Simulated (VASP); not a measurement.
A convergence study with VASP on InSb (space group no. 216 when undisturbed): a few settings are varied, all else stays as given below, so the limit is that of these other settings. One atom is moved off its site, so that forces are finite.

```
CELL_PARAMETERS angstrom
      0.00000     3.23028     3.23028
      3.23028     0.00000     3.23028
      3.23028     3.23028     0.00000
ATOMIC_POSITIONS crystal
  In 0.00447 0.00447 0.00447
  Sb 0.25000 0.25000 0.25000
```

The numbers are results of LDA (Ceperley-Alder, Perdew-Zunger), VASP's LDA PAW potentials (set 64) (plane waves; VASP), not measurements. The last row used: 300 eV cut-off, 7×7×7 Γ-centred mesh, Fermi-Dirac smearing of 0.010 eV, potentials In_d Sb.

Unless said otherwise, spin-orbit coupling is left out, though it shifts the bands of the heavy elements here.

```csv
setting,pressure (GPa),irreducible k-points
NBANDS = 9,-0.25,44
NBANDS = 10,-0.27,44
NBANDS = 11,-0.27,44
NBANDS = 12,-0.27,44
NBANDS = 13,-0.27,44
NBANDS = 15,-0.27,44
NBANDS = 19,-0.27,44
NBANDS = 25,-0.27,44
NBANDS = 41,-0.26,44
```

VASP warned of too few bands at NBANDS = 9; NBANDS = 10.

Left out are rungs that failed or repeat a setting and relaxations that didn't move; long series are thinned to 24 rows.

The structure is a typed InSb crystal (space group no. 216). The cell was not relaxed at this level, it is distorted from the ideal structure.
